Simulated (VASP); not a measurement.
## Nb4H2S8N: single point with PBE

Slab: Nb4H2S8N, a slab with vacuum.

```
Nb S N H
1.0
     6.70000    0.00000    0.00000
    -3.35000    5.80237    0.00000
     0.00000    0.00000   14.15000
Nb S N H
4 8 1 2
Direct
  0.99231 0.96996 0.17793
  0.00876 0.47858 0.19290
  0.48717 0.97371 0.17796
  0.48622 0.46045 0.17786
  0.31874 0.13282 0.29138
  0.32252 0.13472 0.06514
  0.39767 0.67277 0.29586
  0.31895 0.63339 0.07302
  0.81266 0.11756 0.28844
  0.83043 0.14914 0.07442
  0.81074 0.64250 0.28821
  0.82992 0.62856 0.07441
  0.12689 0.53878 0.34980
  0.10194 0.65404 0.38857
  0.09967 0.39897 0.38941
```

The cell was built by a generator and needn't be a form met in nature.

```yaml
Program: VASP 6.6.1
Task: single point
Functional: PBE
Potentials_or_basis: VASP PAW PBE potentials, release 64 (Nb_sv, S, N, H)
Cutoff: 520 eV
k_mesh: 2 × 2 × 1
Occupations: fermi-dirac, width 0.15 eV
Spin: no spin polarisation
```

The largest force is 0.124 eV/Å and the band gap on the k mesh is none (metal or under the smearing width).

Forces in eV/Å, atoms in the order of the input:
```
Nb  -0.016 -0.009  0.018
Nb   0.025  0.013 -0.013
Nb  -0.015  0.014 -0.028
Nb   0.007 -0.007 -0.031
S   -0.011  0.001 -0.023
S   -0.006 -0.003  0.016
S   -0.072 -0.063  0.080
S    0.000  0.001  0.046
S    0.002 -0.049 -0.043
S    0.010 -0.019  0.037
S    0.016  0.023 -0.019
S   -0.018  0.026  0.037
N    0.071  0.080 -0.053
H    0.008 -0.022 -0.009
H    0.000  0.014 -0.013
```

Levels at points of the mesh, in eV from the Fermi level:
```tsv
k point	band 52	band 53	band 54	band 55	band 56	band 57
(0.00, 0.00, 0.00)	-0.36	-0.24	-0.01	0.87	1.66	2.47
(0.50, 0.00, 0.00)	-0.56	-0.37	-0.13	0.86	1.53	2.11
(0.00, 0.50, 0.00)	-0.30	-0.24	-0.16	0.31	1.59	2.23
(0.50, 0.50, 0.00)	-0.30	-0.25	-0.16	0.32	1.60	2.23
```

Run time: 13 min on 1 thread of Intel(R) Xeon(R) Platinum 8488C (Sapphire Rapids), with other jobs on the host, peak memory 0.63 GiB.

Caveat: the k mesh is coarse (spacing up to 0.54 Å⁻¹), so the values aren't converged.
